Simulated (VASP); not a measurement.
OSZICAR of a VASP run on SnS2 (1T layered):

### OSZICAR
```
       N       E                     dE             d eps       ncg     rms          rms(c)
DAV:   1     0.199261448266E+03    0.19926E+03   -0.12368E+04   680   0.163E+03
DAV:   2     0.857575380873E+01   -0.19069E+03   -0.18776E+03   811   0.376E+02
DAV:   3    -0.120639315033E+02   -0.20640E+02   -0.20247E+02   822   0.121E+02
DAV:   4    -0.127937010675E+02   -0.72977E+00   -0.72903E+00   911   0.252E+01
DAV:   5    -0.128155875206E+02   -0.21886E-01   -0.21883E-01  1051   0.406E+00    0.786E+00
DAV:   6    -0.123040890385E+02    0.51150E+00   -0.13698E+00  1003   0.122E+01    0.593E+00
DAV:   7    -0.122987974108E+02    0.52916E-02   -0.27432E-01   931   0.351E+00    0.213E+00
DAV:   8    -0.123013260103E+02   -0.25286E-02   -0.28255E-02   898   0.169E+00    0.538E-01
DAV:   9    -0.123024266146E+02   -0.11006E-02   -0.34734E-03   897   0.499E-01    0.160E-01
DAV:  10    -0.123024967911E+02   -0.70176E-04   -0.37324E-04   973   0.152E-01    0.843E-02
DAV:  11    -0.123026469038E+02   -0.15011E-03   -0.27057E-04   812   0.109E-01    0.432E-02
DAV:  12    -0.123026421261E+02    0.47777E-05   -0.82977E-06   957   0.238E-02    0.247E-02
DAV:  13    -0.123026478540E+02   -0.57279E-05   -0.13302E-05   820   0.241E-02    0.791E-03
DAV:  14    -0.123026477586E+02    0.95407E-07   -0.32461E-07   955   0.388E-03
   1 F= -.12302648E+02 E0= -.12302648E+02  d E =-.123026E+02
       N       E                     dE             d eps       ncg     rms          rms(c)
DAV:   1    -0.123180280279E+02   -0.15380E-01   -0.13959E+00   680   0.613E+00    0.627E-01
DAV:   2    -0.123234358846E+02   -0.54079E-02   -0.76775E-02   828   0.215E+00    0.223E-01
DAV:   3    -0.123226475138E+02    0.78837E-03   -0.18514E-03   910   0.407E-01    0.155E-01
DAV:   4    -0.123222539931E+02    0.39352E-03   -0.14872E-03   846   0.348E-01    0.589E-02
DAV:   5    -0.123222411014E+02    0.12892E-04   -0.26814E-04   848   0.130E-01    0.388E-02
DAV:   6    -0.123222328008E+02    0.83006E-05   -0.22369E-05  1017   0.463E-02    0.228E-02
DAV:   7    -0.123222280912E+02    0.47096E-05   -0.10995E-05   880   0.341E-02    0.945E-03
DAV:   8    -0.123222273915E+02    0.69969E-06   -0.22284E-06   924   0.112E-02    0.166E-03
DAV:   9    -0.123222272883E+02    0.10320E-06   -0.59658E-07   828   0.453E-03    0.104E-03
DAV:  10    -0.123222272063E+02    0.82044E-07   -0.16748E-07   607   0.281E-03
   2 F= -.12322227E+02 E0= -.12322227E+02  d E =-.195794E-01
       N       E                     dE             d eps       ncg     rms          rms(c)
DAV:   1    -0.123240902661E+02   -0.18630E-02   -0.46991E+00   680   0.113E+01    0.129E+00
DAV:   2    -0.123429711105E+02   -0.18881E-01   -0.26423E-01   839   0.386E+00    0.414E-01
DAV:   3    -0.123402732169E+02    0.26979E-02   -0.62243E-03   922   0.715E-01    0.279E-01
DAV:   4    -0.123388903430E+02    0.13829E-02   -0.56309E-03   834   0.664E-01    0.106E-01
DAV:   5    -0.123388478918E+02    0.42451E-04   -0.97309E-04   847   0.241E-01    0.671E-02
DAV:   6    -0.123388111174E+02    0.36774E-04   -0.77445E-05   959   0.927E-02    0.398E-02
DAV:   7    -0.123387876654E+02    0.23452E-04   -0.53748E-05   893   0.641E-02    0.131E-02
DAV:   8    -0.123387851953E+02    0.24701E-05   -0.82274E-06   949   0.217E-02    0.391E-03
DAV:   9    -0.123387845017E+02    0.69365E-06   -0.24411E-06   931   0.899E-03    0.256E-03
DAV:  10    -0.123387843724E+02    0.12924E-06   -0.46147E-07   827   0.473E-03    0.915E-04
DAV:  11    -0.123387843785E+02   -0.60440E-08   -0.22454E-08   432   0.132E-03
   3 F= -.12338784E+02 E0= -.12338784E+02  d E =-.361366E-01
       N       E                     dE             d eps       ncg     rms          rms(c)
DAV:   1    -0.123939964157E+02   -0.55212E-01   -0.23645E+00   681   0.109E+01    0.146E+00
DAV:   2    -0.123678792847E+02    0.26117E-01   -0.13919E-01   754   0.366E+00    0.709E-01
DAV:   3    -0.123539217927E+02    0.13957E-01   -0.21744E-02   871   0.113E+00    0.412E-01
DAV:   4    -0.123499526933E+02    0.39691E-02   -0.74712E-03   823   0.874E-01    0.894E-02
DAV:   5    -0.123495565060E+02    0.39619E-03   -0.10492E-03  1002   0.305E-01    0.610E-02
DAV:   6    -0.123493452698E+02    0.21124E-03   -0.28236E-04   890   0.162E-01    0.125E-02
DAV:   7    -0.123493090917E+02    0.36178E-04   -0.44679E-05   964   0.478E-02    0.172E-02
DAV:   8    -0.123492966853E+02    0.12406E-04   -0.16452E-05   899   0.288E-02    0.675E-03
DAV:   9    -0.123492954416E+02    0.12437E-05   -0.35465E-06   982   0.141E-02    0.143E-03
DAV:  10    -0.123492953913E+02    0.50286E-07   -0.49935E-07   881   0.509E-03
   4 F= -.12349295E+02 E0= -.12349295E+02  d E =-.105110E-01
       N       E                     dE             d eps       ncg     rms          rms(c)
DAV:   1    -0.123866467076E+02   -0.37351E-01   -0.18167E+00   682   0.958E+00    0.128E+00
DAV:   2    -0.123665545260E+02    0.20092E-01   -0.10867E-01   753   0.327E+00    0.622E-01
DAV:   3    -0.123558949548E+02    0.10660E-01   -0.16800E-02   887   0.103E+00    0.360E-01
DAV:   4    -0.123527459615E+02    0.31490E-02   -0.57316E-03   839   0.780E-01    0.794E-02
DAV:   5    -0.123523822295E+02    0.36373E-03   -0.86744E-04  1025   0.265E-01    0.542E-02
DAV:   6    -0.123521749881E+02    0.20724E-03   -0.25080E-04   920   0.146E-01    0.110E-02
DAV:   7    -0.123521418643E+02    0.33124E-04   -0.36429E-05   964   0.421E-02    0.157E-02
DAV:   8    -0.123521295725E+02    0.12292E-04   -0.14849E-05   921   0.272E-02    0.564E-03
DAV:   9    -0.123521281708E+02    0.14017E-05   -0.33183E-06   973   0.126E-02    0.112E-03
DAV:  10    -0.123521281093E+02    0.61518E-07   -0.42109E-07   894   0.466E-03
   5 F= -.12352128E+02 E0= -.12352128E+02  d E =-.133437E-01
       N       E                     dE             d eps       ncg     rms          rms(c)
DAV:   1    -0.123521922707E+02   -0.64100E-04   -0.32725E-03   688   0.406E-01    0.527E-02
DAV:   2    -0.123521556105E+02    0.36660E-04   -0.19557E-04   771   0.178E-01    0.266E-02
DAV:   3    -0.123521363500E+02    0.19261E-04   -0.31951E-05   941   0.614E-02    0.153E-02
DAV:   4    -0.123521302366E+02    0.61134E-05   -0.11127E-05   945   0.356E-02    0.383E-03
DAV:   5    -0.123521295386E+02    0.69798E-06   -0.22540E-06   975   0.120E-02    0.250E-03
DAV:   6    -0.123521292170E+02    0.32158E-06   -0.59191E-07   843   0.531E-03    0.416E-04
DAV:   7    -0.123521292005E+02    0.16507E-07   -0.63963E-08   763   0.191E-03
   6 F= -.12352129E+02 E0= -.12352129E+02  d E =-.133448E-01
       N       E                     dE             d eps       ncg     rms          rms(c)
DAV:   1    -0.123521907561E+02   -0.61539E-04   -0.38937E-02   680   0.103E+00    0.960E-02
DAV:   2    -0.123523408476E+02   -0.15009E-03   -0.21802E-03   882   0.394E-01    0.396E-02
DAV:   3    -0.123523155091E+02    0.25338E-04   -0.53639E-05   865   0.712E-02    0.301E-02
DAV:   4    -0.123523044867E+02    0.11022E-04   -0.37889E-05   855   0.541E-02    0.128E-02
DAV:   5    -0.123523030623E+02    0.14244E-05   -0.74172E-06  1012   0.227E-02    0.622E-03
DAV:   6    -0.123523028810E+02    0.18125E-06   -0.72444E-07   932   0.721E-03    0.339E-03
DAV:   7    -0.123523026422E+02    0.23886E-06   -0.18454E-07   759   0.503E-03    0.167E-03
DAV:   8    -0.123523025348E+02    0.10732E-06   -0.15022E-07   775   0.255E-03    0.341E-04
DAV:   9    -0.123523025292E+02    0.56611E-08   -0.16687E-08   414   0.106E-03
   7 F= -.12352303E+02 E0= -.12352303E+02  d E =-.173329E-03
```

Problem. Which electronic solver shows in the log?

Solution. It is blocked Davidson (ALGO = Normal, or the opening steps of other solvers). The INCAR had ALGO = Normal.

Problem. Can the final energy be trusted as converged?

Solution. The run converged. It stopped with EDIFF = 1E-7, NELM = 100, NSW = 30 and EDIFFG = -0.01 after 7 ionic steps (RPBE GGA, plane waves, VASP's PBE PAW potentials (set 64)). Without a dispersion term in the relaxation, distances and binding between the weakly bound layers, chains or molecules are unreliable, and so is what depends on them.

The compound is SnS2 in the 1T layered structure. This cell is one point of a volume scan, at 1.06 of the reference volume. Symmetry was kept, so distortions that lower it aren't found.
